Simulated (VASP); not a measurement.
# Sn4Pd with LDA: from relaxation to properties, part 3 of 5

How well does LDA reproduce what experiment finds for Sn4Pd? The cell is relaxed first, and properties follow on it. The start is a cell from a database of measured crystal structures.

VASP 6.6.1, plane waves and PAW; the level of theory is named at each step.

So far. Step 3 (Second relaxation): It ends with a largest force of 0.009 eV/Å and a pressure of 0.01 GPa. The volume moved by under 0.01 %: the run met its threshold at the first step. Step 4 (Single point with fields (LDA)): In this run the pressure is 0.03 GPa, small enough to go on. The relaxed cell has a, b, c = 6.342, 11.403, 6.353 Å (conventional setting).

## Step 5: Band structure (LDA)

Level of this step: LDA; plane waves and PAW (Sn_d, Pd) (VASP).

Levels along the symmetry lines show where the bands peak and cross; KPOINTS_OPT computes them in the converged potential.

The input, INCAR:

```
SYSTEM = Sn4Pd
PREC = Accurate
ENCUT = 400
EDIFF = 1E-06
NELM = 100
ISMEAR = 1
SIGMA = 0.2
LREAL = .FALSE.
ALGO = Normal
GGA = CA
NBANDS = 95
LASPH = .TRUE.
LORBIT = 11
LWAVE = .FALSE.
LCHARG = .FALSE.
KPAR = 8
```

The input, POSCAR:

```
Sn4Pd
1.0
    3.1711743013     -5.7015197834      0.0000000000
    3.1711743013      5.7015197834      0.0000000000
    0.0000000000      0.0000000000      6.3534020074
Sn Pd
8 2
Direct
    0.9576531252      0.7049817822      0.8300251721
    0.0423468748      0.2950182178      0.8300251721
    0.7049817822      0.9576531252      0.1699748279
    0.2950182178      0.0423468748      0.1699748279
    0.5423468748      0.7950182178      0.6699748279
    0.4576531252      0.2049817822      0.6699748279
    0.7950182178      0.5423468748      0.3300251721
    0.2049817822      0.4576531252      0.3300251721
    0.5000000000      0.5000000000      0.0000000000
    0.0000000000      0.0000000000      0.5000000000
```

The input, KPOINTS:

```
Automatic mesh
0
Gamma
4 4 4
0 0 0
```

The input, KPOINTS_OPT:

```
Line mode
12
Line-mode
Reciprocal
  0.00000000   0.00000000   0.00000000 GAMMA
  0.32733907   0.32733907   0.00000000 X

  0.32733907   0.32733907   0.00000000 X
  0.00000000   0.50000000   0.00000000 S

  0.00000000   0.50000000   0.00000000 S
  0.00000000   0.50000000   0.50000000 R

  0.00000000   0.50000000   0.50000000 R
  0.32733907   0.32733907   0.50000000 A

  0.32733907   0.32733907   0.50000000 A
  0.00000000   0.00000000   0.50000000 Z

  0.00000000   0.00000000   0.50000000 Z
  0.00000000   0.00000000   0.00000000 GAMMA

  0.00000000   0.00000000   0.00000000 GAMMA
 -0.50000000   0.50000000   0.00000000 Y

 -0.50000000   0.50000000   0.00000000 Y
 -0.32733907   0.67266093   0.00000000 X1

 -0.32733907   0.67266093   0.00000000 X1
 -0.32733907   0.67266093   0.50000000 A1

 -0.32733907   0.67266093   0.50000000 A1
 -0.50000000   0.50000000   0.50000000 T

 -0.50000000   0.50000000   0.50000000 T
 -0.50000000   0.50000000   0.00000000 Y

  0.00000000   0.00000000   0.50000000 Z
 -0.50000000   0.50000000   0.50000000 T
```

PAW data sets: Sn_d and Pd (LDA family, release 64).

Launch:

```bash
mpirun -np 8 vasp_std
```

Log:

```text
[... set-up lines as in an earlier step ...]
 entering main loop
       N       E                     dE             d eps       ncg     rms          rms(c)
DAV:   1     0.153414930637E+04    0.15341E+04   -0.48595E+04  4408   0.194E+03
DAV:   2     0.241350009698E+03   -0.12928E+04   -0.12267E+04  3990   0.591E+02
DAV:   3    -0.326297440354E+02   -0.27398E+03   -0.26311E+03  4212   0.205E+02
DAV:   4    -0.519340531528E+02   -0.19304E+02   -0.19057E+02  4645   0.610E+01
DAV:   5    -0.524921654574E+02   -0.55811E+00   -0.55773E+00  4662   0.109E+01    0.102E+01
DAV:   6    -0.519299399034E+02    0.56223E+00   -0.17261E+00  4985   0.611E+00    0.494E+00
DAV:   7    -0.517574028042E+02    0.17254E+00   -0.38926E-01  4621   0.414E+00    0.314E+00
DAV:   8    -0.516735850723E+02    0.83818E-01   -0.19885E-01  4477   0.191E+00    0.390E-01
DAV:   9    -0.516715875811E+02    0.19975E-02   -0.23729E-02  5261   0.800E-01    0.239E-01
DAV:  10    -0.516712366615E+02    0.35092E-03   -0.27008E-03  5157   0.231E-01    0.573E-02
DAV:  11    -0.516712286930E+02    0.79685E-05   -0.21137E-04  4453   0.694E-02    0.386E-02
DAV:  12    -0.516712236448E+02    0.50482E-05   -0.46591E-05  4380   0.339E-02    0.639E-03
DAV:  13    -0.516712235806E+02    0.64236E-07   -0.62964E-06  3669   0.141E-02
   1 F= -.51671224E+02 E0= -.51671782E+02  d E =0.167653E-02
 Start KPOINTS_OPT (optional k-point list driver)
k-point batch [1-21\144]
       N       E                     dE             ncg
DAV:   1     0.177885180059E+05   -0.17938E+05     4374
DAV:   2    -0.963462909586E+04   -0.27423E+05     3990
DAV:   3    -0.154878459598E+05   -0.58532E+04     4210
DAV:   4    -0.158977467427E+05   -0.40990E+03     4612
DAV:   5    -0.159098721686E+05   -0.12125E+02     4612
DAV:   6    -0.159105037092E+05   -0.63154E+00     5805
DAV:   7    -0.159105103654E+05   -0.66561E-02     5596
DAV:   8    -0.159105106009E+05   -0.23548E-03     5758
DAV:   9    -0.159105106038E+05   -0.29329E-05     3116
DAV:  10    -0.159105106045E+05   -0.69322E-06     2563
[...]
k-point batch [127-144\144]
       N       E                     dE             ncg
DAV:   1     0.223473376521E+05   -0.23320E+05     3803
DAV:   2    -0.102967851836E+04   -0.23377E+05     3420
DAV:   3    -0.606123967127E+04   -0.50316E+04     3613
DAV:   4    -0.641765259236E+04   -0.35641E+03     3947
DAV:   5    -0.642828617199E+04   -0.10634E+02     3992
DAV:   6    -0.642883886099E+04   -0.55269E+00     4915
DAV:   7    -0.642884457900E+04   -0.57180E-02     4840
DAV:   8    -0.642884474499E+04   -0.16599E-03     4803
DAV:   9    -0.642884474755E+04   -0.25590E-05     2752
DAV:  10    -0.642884474817E+04   -0.61250E-06     2200
```

It took 6.5 min on 8 MPI ranks of Intel Xeon Platinum 8488C (Sapphire Rapids), shared host; peak memory 4.3 GiB.

From OUTCAR (step 5):

```text
   k-points           NKPTS =     21   k-points in BZ     NKDIM =     21   number of bands    NBANDS=     95

   NELECT =     132.0000    total number of electrons

 E-fermi :   9.0309

 k-point     1 :       0.0000    0.0000    0.0000
  band No.  band energies     occupation
    ...
     65       8.0803      2.00000
     66       8.5072      2.00134
     67       8.7169      2.04892
     68       8.7590      2.06629
     69       9.0820      0.58266
     70       9.2853     -0.07027
     71       9.9385     -0.00000
     72      12.3480     -0.00000
     73      12.8430     -0.00000
     74      13.5220      0.00000
    ...

  Total        0.0229970      0.0499944      0.0534923      0.0000000      0.0000000      0.0000000
  in kB        0.1603740      0.3486461      0.3730395      0.0000000      0.0000000      0.0000000
  external PRESSURE =       0.2940199 kB  Pullay stress =       0.0000000 kB

 POSITION                                       TOTAL-FORCE (eV/Angst)
 -----------------------------------------------------------------------------------
      5.27251     -1.44061      5.27348         0.005717     -0.001300     -0.006240
      1.06984      1.44061      5.27348        -0.005717      0.001300     -0.006240
      5.27251      1.44061      1.07992         0.005717      0.001300      0.006240
      1.06984     -1.44061      1.07992        -0.005717     -0.001300      0.006240
      4.24102      1.44061      4.25662        -0.005717      0.001300      0.006240
      2.10133     -1.44061      4.25662         0.005717     -0.001300      0.006240
      4.24102     -1.44061      2.09678        -0.005717     -0.001300     -0.006240
      2.10133      1.44061      2.09678         0.005717      0.001300     -0.006240
      3.17117      0.00000      0.00000        -0.000000     -0.000000      0.000000
      0.00000      0.00000      3.17670        -0.000000     -0.000000      0.000000
 -----------------------------------------------------------------------------------
    total drift:                                0.000000      0.000000     -0.000000

  FREE ENERGIE OF THE ION-ELECTRON SYSTEM (eV)
  ---------------------------------------------------
  free  energy   TOTEN  =       -51.6712235806 eV

  energy  without entropy=      -51.6729001155  energy(sigma->0) =      -51.67178243

[... 11 parts as in an earlier step ...]

[... 5 further parts left out ...]
```

Spin-orbit coupling is off here; with elements this heavy it splits and shifts levels by tenths of an eV or more.

Numbers from this step:

```
bands    : 95
pressure : 0.02940 GPa
```

Electronic bands along the path, in eV, zero at the Fermi level; # counts the bands kept:

```
          point    #22    #23    #24    #25    #26    #27   #28   #29
              Γ  -2.17  -2.12  -0.95  -0.52  -0.31  -0.27  0.05  0.25
0.45 of the way  -2.06  -1.27  -1.19  -1.01   0.36   0.48  1.07  1.27
              X  -0.85  -0.65  -0.50   0.21   0.42   0.95  0.97  1.23
0.45 of the way  -1.57  -1.30  -0.52   0.08   0.24   1.24  1.28  1.60
              S  -1.59  -1.59  -0.98  -0.98   1.10   1.10  1.48  1.48
0.55 of the way  -1.39  -1.39  -0.62  -0.62   0.72   0.72  1.22  1.22
              R  -1.07  -1.07  -0.41  -0.41   0.29   0.29  1.19  1.19
0.55 of the way  -0.93  -0.86  -0.39  -0.13   0.51   0.70  0.80  1.32
              A  -0.81  -0.81  -0.03  -0.03   0.63   0.63  1.31  1.31
0.45 of the way  -1.23  -1.23  -0.58  -0.58   0.78   0.78  1.36  1.36
              Z  -2.63  -2.63  -1.17  -1.17   2.52   2.52  2.84  2.84
0.45 of the way  -2.54  -2.45  -2.03   0.46   0.52   0.96  1.11  1.98
              Γ  -2.17  -2.12  -0.95  -0.52  -0.31  -0.27  0.05  0.25
0.45 of the way  -2.26  -2.18  -0.65  -0.30  -0.19   0.34  1.01  1.06
              Y  -1.89  -1.45  -0.99  -0.31  -0.04   0.99  1.29  1.84
0.55 of the way  -1.20  -0.57  -0.48  -0.07   0.09   0.42  1.23  1.26
             X1  -0.85  -0.65  -0.50   0.21   0.42   0.95  0.97  1.23
0.45 of the way  -1.70  -1.07  -0.67   0.19   1.07   1.19  1.33  1.86
             A1  -0.81  -0.81  -0.03  -0.03   0.63   0.63  1.31  1.31
0.45 of the way  -0.64  -0.64  -0.39  -0.39   0.67   0.67  1.31  1.31
              T  -0.87  -0.87  -0.28  -0.28   0.44   0.44  0.93  0.93
0.45 of the way  -1.19  -0.68  -0.59  -0.22  -0.04   0.27  0.96  1.19
              Y  -1.89  -1.45  -0.99  -0.31  -0.04   0.99  1.29  1.84
      jump to Z  -2.63  -2.63  -1.17  -1.17   2.52   2.52  2.84  2.84
0.45 of the way  -1.82  -1.82  -0.91  -0.91   1.14   1.14  1.87  1.87
              T  -0.87  -0.87  -0.28  -0.28   0.44   0.44  0.93  0.93
```

Of the projections kept (Sn, Pd), the largest for each band there; the rest of the weight can lie on other orbitals:

```
point      #22      #23      #24      #25      #26      #27      #28      #29
    Γ  Sn 0.74  Sn 0.80  Pd 0.53  Sn 0.64  Sn 0.75  Pd 0.56  Sn 0.64  Sn 0.85
    X  Sn 0.87  Sn 0.68  Sn 0.89  Sn 0.78  Sn 0.87  Sn 0.86  Sn 0.67  Sn 0.70
    S  Sn 0.62  Sn 0.62  Sn 0.65  Sn 0.65  Sn 0.82  Sn 0.82  Sn 0.78  Sn 0.78
    R  Sn 0.87  Sn 0.87  Sn 0.75  Sn 0.75  Sn 0.69  Sn 0.69  Sn 0.77  Sn 0.77
    A  Sn 0.82  Sn 0.82  Sn 0.88  Sn 0.88  Sn 0.77  Sn 0.77  Sn 0.81  Sn 0.81
    Z  Pd 0.79  Pd 0.79  Sn 0.64  Sn 0.64  Sn 0.82  Sn 0.82  Sn 0.94  Sn 0.94
```

There is no gap at this level.

## Step 6: Total and projected DOS (LDA)

Here the states are counted by energy and projected on the atoms. The mesh is finer than in the run before.

Edit INCAR of step 5 so:

```diff
@@ -5,3 +5,3 @@
 NELM = 100
-ISMEAR = 1
+ISMEAR = -5
 SIGMA = 0.2
@@ -16 +16,2 @@
 KPAR = 8
+NEDOS = 2001
```

POSCAR is that of step 5.

The input, KPOINTS:

```
Automatic mesh
0
Gamma
6 6 5
0 0 0
```

Launch:

```bash
mpirun -np 8 vasp_std
```

Log:

```text
[... set-up lines as in an earlier step ...]
 entering main loop
       N       E                     dE             d eps       ncg     rms          rms(c)
DAV:   1     0.154237480039E+04    0.15424E+04   -0.48419E+04  8181   0.194E+03
DAV:   2     0.245809683085E+03   -0.12966E+04   -0.12306E+04  7410   0.593E+02
DAV:   3    -0.320661163671E+02   -0.27788E+03   -0.26696E+03  7860   0.206E+02
DAV:   4    -0.518869220248E+02   -0.19821E+02   -0.19574E+02  8628   0.618E+01
DAV:   5    -0.524583015097E+02   -0.57138E+00   -0.57097E+00  8629   0.110E+01    0.102E+01
DAV:   6    -0.519103864868E+02    0.54792E+00   -0.18996E+00  9337   0.623E+00    0.504E+00
DAV:   7    -0.517299175668E+02    0.18047E+00   -0.43194E-01  8558   0.423E+00    0.323E+00
DAV:   8    -0.516427111188E+02    0.87206E-01   -0.22487E-01  8248   0.195E+00    0.395E-01
DAV:   9    -0.516408694195E+02    0.18417E-02   -0.24151E-02  9789   0.814E-01    0.243E-01
DAV:  10    -0.516405115067E+02    0.35791E-03   -0.27302E-03  9552   0.238E-01    0.561E-02
DAV:  11    -0.516405206363E+02   -0.91297E-05   -0.21717E-04  8365   0.710E-02    0.368E-02
DAV:  12    -0.516405267479E+02   -0.61115E-05   -0.43091E-05  8184   0.326E-02    0.611E-03
DAV:  13    -0.516405236460E+02    0.31019E-05   -0.57207E-06  6870   0.136E-02    0.433E-03
DAV:  14    -0.516405237227E+02   -0.76732E-07   -0.57877E-07  4489   0.348E-03
   1 F= -.51640524E+02 E0= -.51640524E+02  d E =0.000000E+00
 -----------------------------------------------------------------------------
|                                                                             |
|           W    W    AA    RRRRR   N    N  II  N    N   GGGG   !!!           |
|           W    W   A  A   R    R  NN   N  II  NN   N  G    G  !!!           |
|           W    W  A    A  R    R  N N  N  II  N N  N  G       !!!           |
|           W WW W  AAAAAA  RRRRR   N  N N  II  N  N N  G  GGG   !            |
|           WW  WW  A    A  R   R   N   NN  II  N   NN  G    G                |
|           W    W  A    A  R    R  N    N  II  N    N   GGGG   !!!           |
|                                                                             |
|     Tetrahedron method does not include variations of the Fermi             |
|     occupations, so forces and stress will be inaccurate. We suggest        |
|     using a different smearing scheme ISMEAR = 1 or 2 for metals in         |
|     relaxations.                                                            |
|                                                                             |
 -----------------------------------------------------------------------------
```

Elapsed: 3 min, on 8 MPI ranks; peak memory 4 GiB.

Parts of OUTCAR (step 6):

```text
   k-points           NKPTS =     39   k-points in BZ     NKDIM =     39   number of bands    NBANDS=     95

   NELECT =     132.0000    total number of electrons

 E-fermi :   8.9762

 k-point     1 :       0.0000    0.0000    0.0000
  band No.  band energies     occupation
    ...
     64       6.9052      2.00000
     65       8.0805      2.00000
     66       8.5068      2.00000
     67       8.7129      2.01063
     68       8.7598      0.83429
     69       9.0856      0.00000
     70       9.2844      0.00000
     71       9.9377      0.00000
     72      12.3474      0.00000
     73      12.8419      0.00000
    ...

  Total        0.5329946     -0.7709755     -0.0228086      0.0000000      0.0000000      0.0000000
  in kB        3.7169463     -5.3765550     -0.1590608      0.0000000      0.0000000      0.0000000
  external PRESSURE =      -0.6062231 kB  Pullay stress =       0.0000000 kB

 POSITION                                       TOTAL-FORCE (eV/Angst)
 -----------------------------------------------------------------------------------
      5.27251     -1.44061      5.27348        -0.009257     -0.015818     -0.016420
      1.06984      1.44061      5.27348         0.009257      0.015818     -0.016420
      5.27251      1.44061      1.07992        -0.009257      0.015818      0.016420
      1.06984     -1.44061      1.07992         0.009257     -0.015818      0.016420
      4.24102      1.44061      4.25662         0.009257      0.015818      0.016420
      2.10133     -1.44061      4.25662        -0.009257     -0.015818      0.016420
      4.24102     -1.44061      2.09678         0.009257     -0.015818     -0.016420
      2.10133      1.44061      2.09678        -0.009257      0.015818     -0.016420
      3.17117      0.00000      0.00000         0.000000      0.000000      0.000000
      0.00000      0.00000      3.17670         0.000000      0.000000      0.000000
 -----------------------------------------------------------------------------------
    total drift:                                0.000000      0.000000     -0.000000

  FREE ENERGIE OF THE ION-ELECTRON SYSTEM (eV)
  ---------------------------------------------------
  free  energy   TOTEN  =       -51.6405237227 eV

  energy  without entropy=      -51.6405237227  energy(sigma->0) =      -51.64052372

[... 7 parts as in an earlier step ...]

[... 9 further parts left out ...]
```

With tetrahedra the forces and stress of a metal are not exact derivatives of the energy.

Numbers from this step:

| Property | Result |
| --- | --- |
| electronic steps | 14 |
| irreducible k points | 39 |
| free energy (TOTEN) | -51.6405 eV |
| Fermi energy | 8.976 eV |
| pressure | -0.06062 GPa |
| DOS at the Fermi level | 2.993 states/eV/cell |

The density of states has structure finer than the step of the table below, so its rows give means over 0.5 eV, whole bins alone (the curve runs from -12.0 to 2.60 eV). Peaks (eV: height): total -4.16: 22.1, -3.57: 18.3, -3.34: 13.7, -2.53: 8.89; Pd d -4.16: 14.6, -3.57: 13.7, -3.34: 8.31; Sn p -4.16: 2.79, -2.53: 2.09, 1.64: 2.09, 1.93: 2.18; Sn s -9.51: 1.57, -7.50: 2.77, -6.46: 3.40, -6.02: 2.29; Sn d -4.16: 0.287, -3.57: 0.280, 1.64: 0.295, 1.93: 0.309.

States under -12.0 eV and over 2.6 eV are left out. Table of density of states by energy, zero at the Fermi level; means over each step; values in states/eV/cell:

```
energy (eV)  total     Pd d    Sn p    Sn s     Sn d     Pd p     Pd s
      -11.5  0.116   1.2e-4  9.4e-4  0.0606        0   2.3e-4  0.00765
      -11.0  0.955  0.00146  0.0179   0.492   2.5e-5  0.00505   0.0597
      -10.5   1.69  0.00456  0.0562   0.852  0.00232   0.0157    0.101
      -10.0   1.50  0.00603  0.0683   0.754  0.00399   0.0235   0.0743
       -9.5   2.60   0.0162   0.138    1.32  0.01000   0.0607   0.0685
       -9.0   2.10   0.0351   0.128    1.06   0.0113   0.0432   0.0513
       -8.5   2.99   0.0895   0.197    1.51   0.0219   0.0616   0.0721
       -8.0   3.88    0.186   0.241    2.00   0.0373   0.0814   0.0759
       -7.5   4.84    0.388   0.300    2.49   0.0536   0.0845   0.0860
       -7.0   2.99    0.337   0.186    1.52   0.0364   0.0598   0.0453
       -6.5   3.82    0.563   0.252    1.88   0.0450   0.0771   0.0272
       -6.0   4.10    0.880   0.231    1.93   0.0495   0.0712   0.0270
       -5.5  0.487    0.126  0.0458   0.183  0.00485  0.00503  0.00704
       -5.0   2.75    0.978   0.679  0.0871   0.0240   0.0184   0.0946
       -4.5   8.50     4.43    1.52   0.221    0.107   0.0575    0.170
       -4.0   13.0     8.67    1.57   0.227    0.175    0.100    0.126
       -3.5   12.3     8.33    1.16   0.480    0.182   0.0920    0.273
       -3.0   6.34     3.30   0.950   0.481    0.103   0.0926    0.187
       -2.5   7.13     2.57    1.68   0.436    0.120    0.204    0.168
       -2.0   6.00     1.35    1.79   0.450    0.121    0.269   0.0811
       -1.5   5.22    0.797    1.70   0.455    0.128    0.274   0.0731
       -1.0   4.09    0.455    1.41   0.341    0.123    0.238   0.0475
       -0.5   4.68    0.456    1.68   0.437    0.151    0.251   0.0461
        0.0   3.18    0.395    1.08   0.340    0.110    0.135   0.0290
        0.5   4.46    0.472    1.49   0.560    0.166    0.181   0.0573
        1.0   4.15    0.459    1.38   0.513    0.168    0.126   0.0452
        1.5   4.96    0.530    1.73   0.484    0.233    0.120   0.0628
        2.0   5.07    0.454    1.84   0.428    0.262    0.107   0.0647
```

The finer mesh and the other smearing move the Fermi level by -0.05 eV from the 4×4×4 run, one measure of the sampling error in the zero of the bands above. Of the states within 0.3 eV of the Fermi level, the largest shares in the PAW spheres are Sn p 34 %, Pd d 12 % and Sn s 10 %. The rest lies in smaller channels or between the spheres.

(Part 3 of 5 ends here.)

[Lines on the potential files, build, host, timing and source positions are cut from VASP's logs without a mark.]

[Logs are printed without paths, hosts, clocks, repeated set-up lines and the standing remarks that a program may print on its own settings, such as how far it seeks lower states.]

[Hosts, paths, dates, database ids (printed as entryN), source tags and the programs' standing remarks are cut or masked in the printed files.]

[A measured line is paired with the nearest computed mode of its activity, which favours agreement.]

[In band tables of VASP the shares of atoms and orbitals are scaled to a sum of 1 inside the atoms' spheres.]
